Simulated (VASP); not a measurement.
Here is the system:

```
CELL_PARAMETERS angstrom
      1.87741     1.08392     3.70434
     -1.87741     1.08392     3.70434
      0.00000    -2.16785     3.70434
ATOMIC_POSITIONS crystal
  As 0.21578 0.22546 0.22706
  As 0.78422 0.77454 0.77294
```

Computed with PBE GGA, VASP's PBE PAW potentials (set 64) (plane waves; VASP). Numerical set-up: 300 eV cut-off, 7×7×7 Γ-centred mesh, Fermi-Dirac smearing of 0.10 eV, potentials As.

**Question.** Give the force on each atom (eV/Å).

**Answer.** 
```json
[
 {"atom": "As1", "Fx": "0.227", "Fy": "0.180", "Fz": "0.650"},
 {"atom": "As2", "Fx": "-0.227", "Fy": "-0.180", "Fz": "-0.650"}
]
```

**Question.** Give the stress tensor in GPa (positive for a compressed cell).

**Answer.** 
```
 2.84  -0.47   1.02
-0.47   3.59   0.80
 1.02   0.80   2.37
```
The pressure is its mean diagonal, 2.93 GPa.

The structure comes from a computed database's As entry; how it stands against other phases isn't given here. The cell was not relaxed at this level, atoms are displaced from their ideal sites.
